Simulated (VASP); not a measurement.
All values below come from PBE GGA with D4 dispersion, VASP's PBE PAW potentials (set 64) (plane waves; VASP 6.6.1).

VASP ran on this input.

### POSCAR
```
AlB2
1
    1.4897913078    -2.5803937864     0.0000000000
    1.4897913078     2.5803937864    -0.0000000000
    0.0000000000    -0.0000000000     3.2393890220
Al B
1 2
Direct
  1.0000000000   1.0000000000   0.0000000000
  0.3333330000   0.6666670000   0.5000000000
  0.6666670000   0.3333330000   0.5000000000
```

### KPOINTS
```
Automatic mesh
0
Gamma
13 13 11
0 0 0
```

**INCAR**
```
SYSTEM = AlB2
PREC = Accurate
ENCUT = 520
EDIFF = 1E-7
NELM = 100
ALGO = Normal
LREAL = .FALSE.
LASPH = .TRUE.
ISMEAR = -5
GGA = PE
IVDW = 13
LWAVE = .FALSE.
LCHARG = .TRUE.
LORBIT = 11
NEDOS = 601
ISIF = 2
LEFG = .TRUE.
```

POTCAR, in this order: Al B (PBE.64 set). Program: vasp_std.

Task: What will the output report for the number of irreducible k-points (NKPTS), largest plane-wave count, number of space-group operations, FFT grid (NGX, NGY, NGZ)?

Result: 
```json
{
 "number of irreducible k-points (NKPTS)": "126",
 "largest_plane_wave_count": "690",
 "number_of_space_group_operations": "24",
 "FFT grid (NGX, NGY, NGZ)": "24 × 24 × 24"
}
```

The compound is AlB2 in the AlB2 type structure. It was relaxed first. The electron count is odd and the run is not spin-polarised, which forces a metal.
